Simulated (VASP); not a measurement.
Method: PBE GGA, VASP's PBE PAW potentials (set 64) (plane waves; VASP 6.6.1).

The input files of a VASP run:

INCAR:
```
SYSTEM  =  Pb(111) slab
PREC  =  Normal
IDIPOL  =  3
SIGMA  =  0.1   # width (eV)
LASPH  =  T   # aspherical one-centre terms
NELM  =  100
LMAXMIX  =  4
NELMIN  =  4
ISMEAR  =  1   # Methfessel-Paxton
ENCUT  =  400   # plane-wave cut-off (eV)
LCHARG  =  F
EDIFF  =  1E-6   # SCF stop (eV)
LREAL  =  F
GGA  =  PE   # PBE
DIPOL  =  0.5 0.5 0.5
ALGO  =  Normal   # blocked Davidson
LORBIT  =  11   # lm-projected
LVHAR  =  T
LWAVE  =  F
LDIPOL  =  T
```

### POSCAR
```
Pb(111) slab
1
    3.5561336455     0.0000000000     0.0000000000
   -1.7780663148     3.0797021456     0.0000000000
    0.0000000000     0.0000000000    29.7576462130
Pb
5
Direct
  0.6666670000   0.3333330000   0.3071130909
  0.3333330000   0.6666670000   0.3994470843
  0.0000000000   0.0000000000   0.5000000000
  0.6666670000   0.3333330000   0.6005529157
  0.3333330000   0.6666670000   0.6928869091
```

KPOINTS:
```
Automatic mesh
0
Gamma
9 9 1
0 0 0
```

POTCAR, in this order: Pb_d (PBE.64 set). Program: vasp_std. Read from the step before: WAVECAR.

Unless said otherwise, spin-orbit coupling is left out, though it shifts the bands of the heavy elements here.

**Question.** Estimate the energy per atom (σ→0), band gap (on the k-mesh).

**Answer.** 
- energy per atom (σ→0): -3.493 eV/atom
- band gap (on the k-mesh): none (metal, semimetal or under 0.01 eV)

### OSZICAR
```
       N       E                     dE             d eps       ncg     rms          rms(c)
DAV:   1    -0.174659144763E+02   -0.17466E+02   -0.14635E-05  1238   0.557E-02    0.237E-03
DAV:   2    -0.174659143814E+02    0.94944E-07   -0.10252E-05   850   0.614E-02    0.199E-03
DAV:   3    -0.174659139286E+02    0.45275E-06   -0.34890E-06   790   0.338E-02    0.860E-04
DAV:   4    -0.174659141682E+02   -0.23952E-06   -0.11821E-06   612   0.817E-03
   1 F= -.17465914E+02 E0= -.17465323E+02  d E =-.177332E-02
```

The cell is a thin slab with vacuum, built from Pb (fcc): (111) face.
